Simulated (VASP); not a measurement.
VASP ran on this input.

### KPOINTS
```
Automatic mesh
0
Gamma
4 4 4
0 0 0
```

### INCAR
```
SYSTEM = Mg2Sn
PREC = Accurate
ENCUT = 180
EDIFF = 1E-6
NELM = 100
ALGO = Normal
LREAL = .FALSE.
LASPH = .TRUE.
ISMEAR = 0
SIGMA = 0.05
GGA = PE
LMAXMIX = 4
LWAVE = .FALSE.
LCHARG = .FALSE.
ISIF = 3
IBRION = 2
NSW = 40
EDIFFG = -0.01
```

### POSCAR
```
Mg2Sn
1
    0.0000000000     3.4476000000     3.4476000000
    3.4476000000     0.0000000000     3.4476000000
    3.4476000000     3.4476000000     0.0000000000
Mg Sn
2 1
Direct
  0.2500000000   0.2500000000   0.2500000000
  0.7500000000   0.7500000000   0.7500000000
  0.0000000000   0.0000000000   0.0000000000
```

POTCAR, in this order: Mg Sn_d (PBE.64 set). Program: vasp_std.

**Question.** What happens when VASP runs on this input?

**Answer.** There is a fault: ENCUT is too low for a cell relaxation, so Pulay stress biases the volume. The run ends without an error. Against the sound run, the energy per atom (σ→0) falls by 0.099 eV/atom; the pressure falls by 0.04 GPa; the volume falls by 12 %.

File standard output:
```
...
 Reading from existing POTCAR
 LDA part: xc-table for (Slater+PW92), standard interpolation
 POSCAR, INCAR and KPOINTS ok, starting setup
 WAVECAR not read
 entering main loop
       N       E                     dE             d eps       ncg     rms          rms(c)
DAV:   1     0.360935347118E+02    0.36094E+02   -0.55119E+03   240   0.589E+02
DAV:   2    -0.604404537060E+01   -0.42138E+02   -0.41756E+02   238   0.150E+02
DAV:   3    -0.714907385671E+01   -0.11050E+01   -0.11038E+01   253   0.270E+01
DAV:   4    -0.715778309755E+01   -0.87092E-02   -0.87090E-02   223   0.257E+00
DAV:   5    -0.715793983584E+01   -0.15674E-03   -0.15674E-03   243   0.310E-01    0.367E+00
DAV:   6    -0.684585008807E+01    0.31209E+00   -0.27601E-01   228   0.299E+00    0.186E+00
DAV:   7    -0.676774372566E+01    0.78106E-01   -0.21457E-01   228   0.363E+00    0.427E-01
DAV:   8    -0.677070282083E+01   -0.29591E-02   -0.11744E-02   228   0.115E+00    0.166E-01
DAV:   9    -0.677110635323E+01   -0.40353E-03   -0.71383E-04   233   0.244E-01    0.188E-02
DAV:  10    -0.677114592598E+01   -0.39573E-04   -0.56856E-05   243   0.475E-02    0.899E-03
DAV:  11    -0.677116085349E+01   -0.14928E-04   -0.25078E-05   213   0.212E-02    0.337E-03
DAV:  12    -0.677115991635E+01    0.93714E-06   -0.38579E-06   253   0.133E-02
   1 F= -.67711599E+01 E0= -.67711591E+01  d E =-.677116E+01
 bond charge predicted
       N       E                     dE             d eps       ncg     rms          rms(c)
DAV:   1    -0.706569143373E+02   -0.63886E+02   -0.69182E+02   243   0.239E+02    0.583E+01
DAV:   2    -0.773029735921E+01    0.62927E+02   -0.38111E+02   213   0.633E+02    0.113E+01
DAV:   3    -0.512602264627E+01    0.26043E+01   -0.35871E+01   233   0.768E+01    0.718E+00
DAV:   4    -0.463883291792E+01    0.48719E+00   -0.67115E+00   213   0.153E+01    0.264E+00
DAV:   5    -0.459285762561E+01    0.45975E-01   -0.21969E-01   233   0.346E+00    0.263E+00
DAV:   6    -0.455721525391E+01    0.35642E-01   -0.18806E-02   275   0.172E+00    0.190E+00
DAV:   7    -0.447619856931E+01    0.81017E-01   -0.42441E-01   238   0.828E+00    0.201E+00
DAV:   8    -0.447583428536E+01    0.36428E-03   -0.99351E-03   208   0.102E+00    0.144E+00
DAV:   9    -0.447500280701E+01    0.83148E-03   -0.17677E-03   248   0.602E-01    0.450E-01
DAV:  10    -0.447465654665E+01    0.34626E-03   -0.11319E-03   233   0.472E-01    0.363E-02
DAV:  11    -0.447463891111E+01    0.17636E-04   -0.14725E-04   243   0.188E-01    0.849E-02
DAV:  12    -0.447464550084E+01   -0.65897E-05   -0.66899E-06   233   0.272E-02    0.301E-02
DAV:  13    -0.447464558685E+01   -0.86011E-07   -0.11748E-06   154   0.170E-02
   2 F= -.44746456E+01 E0= -.44746456E+01  d E =0.229651E+01
 trial-energy change:    2.296514  1 .order    1.700090   -4.972529    8.372708
 bond charge predicted
       N       E                     dE             d eps       ncg     rms          rms(c)
DAV:   1    -0.281734814214E+02   -0.23699E+02   -0.61976E+02   248   0.519E+02    0.211E+01
DAV:   2    -0.120790162204E+02    0.16094E+02   -0.29796E+01   243   0.570E+01    0.106E+01
DAV:   3    -0.785365791942E+01    0.42254E+01   -0.11828E+01   243   0.407E+01    0.188E+00
DAV:   4    -0.759310819240E+01    0.26055E+00   -0.53185E-01   223   0.682E+00    0.673E-01
DAV:   5    -0.755894520072E+01    0.34163E-01   -0.40730E-02   259   0.262E+00    0.263E-01
DAV:   6    -0.755139056062E+01    0.75546E-02   -0.14700E-02   223   0.163E+00    0.753E-02
DAV:   7    -0.755069119434E+01    0.69937E-03   -0.70987E-04   231   0.216E-01    0.390E-02
DAV:   8    -0.755067070827E+01    0.20486E-04   -0.77412E-05   208   0.578E-02    0.114E-02
DAV:   9    -0.755066913381E+01    0.15745E-05   -0.67878E-06   228   0.297E-02    0.475E-03
DAV:  10    -0.755066975138E+01   -0.61757E-06   -0.45350E-06   218   0.231E-02
   3 F= -.75506698E+01 E0= -.75490334E+01  d E =-.779510E+00
 ZBRENT: interpolating
 bond charge predicted
       N       E                     dE             d eps       ncg     rms          rms(c)
DAV:   1    -0.756367641954E+01   -0.13007E-01   -0.22895E-01   243   0.662E+00    0.527E-01
DAV:   2    -0.755459664300E+01    0.90798E-02   -0.15984E-02   243   0.164E+00    0.246E-01
DAV:   3    -0.755269653761E+01    0.19001E-02   -0.35967E-03   243   0.796E-01    0.554E-02
DAV:   4    -0.755255866208E+01    0.13788E-03   -0.11955E-04   216   0.727E-02    0.146E-02
DAV:   5    -0.755254776156E+01    0.10901E-04   -0.76840E-06   208   0.193E-02    0.471E-03
DAV:   6    -0.755254754083E+01    0.22072E-06   -0.30756E-06   218   0.205E-02
   4 F= -.75525475E+01 E0= -.75507743E+01  d E =-.781388E+00
 reached required accuracy - stopping structural energy minimisation
```

**OUTCAR**
```
------------------------ aborting loop because EDIFF is reached ----------------------------------------
  FORCE on cell =-STRESS in cart. coord.  units (eV):
  Direction    XX          YY          ZZ          XY          YZ          ZX
  --------------------------------------------------------------------------------------
  Total       -0.0268816     -0.0268816     -0.0268816      0.0000000      0.0000000     -0.0000000
  in kB       -0.6208428     -0.6208428     -0.6208428      0.0000000      0.0000000     -0.0000000
  external PRESSURE =      -0.6208428 kB  Pullay stress =       0.0000000 kB
  volume of cell :       69.37
      direct lattice vectors                 reciprocal lattice vectors
    -0.000000000  3.261253032  3.261253032    -0.153315304  0.153315304  0.153315304
     3.261253032 -0.000000000  3.261253032     0.153315304 -0.153315304  0.153315304
     3.261253032  3.261253032  0.000000000     0.153315304  0.153315304 -0.153315304
  FREE ENERGIE OF THE ION-ELECTRON SYSTEM (eV)
  ---------------------------------------------------
  free  energy   TOTEN  =        -7.5525475408 eV

  energy  without entropy=       -7.5490009619  energy(sigma->0) =       -7.55077425

 reached required accuracy - stopping structural energy minimisation
```
(Selected blocks of OUTCAR.)

To mend it, set ENCUT = 400.

The mended run (PBE GGA, plane waves, VASP's PBE PAW potentials (set 64)) converges, and its OSZICAR ends with
```
   2 F= -.72538057E+01 E0= -.72537873E+01  d E =-.130573E-01
```

The compound is Mg2Sn in the antifluorite structure.
